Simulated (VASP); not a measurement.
Ga$_{2}$O$_{3}$ (corundum): the PBEsol gap over mesh and path against the volume, with shape and ions relaxed at each volume; PBEsol's own equilibrium is at 9.739 Å³/atom. VASP (PAW), 520 eV cut-off, 6×6×6 Γ-centred mesh, Gaussian smearing of 0.050 eV, potentials Ga_d O.  Fit the value as a straight line in ln V.

```
V (Å³/atom)  PBEsol gap over mesh and path (eV)
-----------  ----------------------------------
9.155                                     3.321
9.447                                     2.985
9.739                                     2.665
10.032                                    2.360
10.324                                    2.071
```

Q: Fit the rows as the text says and predict the value at 8.863.

A: The slope against ln V is -10.40 eV, the volume deformation potential of this gap. The line misses the rows by up to 0.006 and gives 3.652 at 8.863. The run gave 3.672, +0.020 from the line.

Left out are failed runs and those whose mesh is unfit for this quantity.

The compound is Ga2O3 in the corundum structure, the metastable α form; monoclinic β is stable.
